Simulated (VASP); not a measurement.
KNi2H2Rh2S2 (an interface model), 9 atoms in the cell. The cell holds a interface, 9 atoms: a = 3.356 Å, b = 3.557 Å, c = 11.009 Å, α = 88.57°, β = 90.52°, γ = 90.44°. The cell was built by a generator and needn't be a form met in nature.

- Program: VASP 6.6.1
- Task: single point
- Functional: r2SCAN
- Potentials or basis: VASP PAW PBE potentials, release 64 (H, Rh_pv, S, K_sv, Ni)
- Cutoff: 520 eV
- k mesh: 5 × 5 × 2, shifted
- Occupations: fermi-dirac, width 0.0738 eV
- Spin: no spin polarisation
- Dipole correction: no
- Further INCAR settings: ALGO = Normal; EDIFF = 1e-06

Potentials or basis: VASP PAW PBE potentials, release 64 (H, Rh_pv, S, K_sv, Ni).

Run with:

```console
$ cat potpaw_PBE.64/H/POTCAR potpaw_PBE.64/Rh_pv/POTCAR potpaw_PBE.64/S/POTCAR potpaw_PBE.64/K_sv/POTCAR potpaw_PBE.64/Ni/POTCAR > POTCAR
$ cp INCAR.step1 INCAR
$ mpirun -np 1 vasp_std > vasp.out
$ cp INCAR.step2 INCAR
$ mpirun -np 1 vasp_std > vasp.out
```

Hardware: 1 thread of Intel(R) Xeon(R) 6975P-C (Granite Rapids) (shared host).

Task: How long does it take, and how much memory?

Result: Wall time 6.1 min on 1 thread of Intel(R) Xeon(R) 6975P-C (Granite Rapids) (shared host), peak memory 0.36 GiB. Counts: scf iterations 15, k points 25.
